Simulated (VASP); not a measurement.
Data:

```xyz
4
Lattice="1.2564 -2.1762 0.0126 1.2564 2.1762 0.0126 0.0765 0.0000 7.6483" Properties=species:S:1:pos:R:3 pbc="T T T"
B      1.2756     0.7254     1.9246
B      1.3138    -0.7254     5.7488
N      1.2756    -0.7254     1.9246
N      1.3138     0.7254     5.7488
```

Method: PBE GGA, VASP's PBE PAW potentials (set 64) (plane waves; VASP). Numerical set-up: 600 eV cut-off, 10×10×4 Γ-centred mesh, Gaussian smearing of 0.050 eV, potentials B N.

Without a dispersion term in the relaxation, distances and binding between the weakly bound layers, chains or molecules are unreliable, and so is what depends on them.

Task: What does the run give for the energy per atom (σ→0)?

Result: 
| Property | Value |
|---|---|
| energy per atom (σ→0) | -8.802 eV/atom |

The compound is BN in the hex structure. This cell was strained or had an atom moved on purpose.
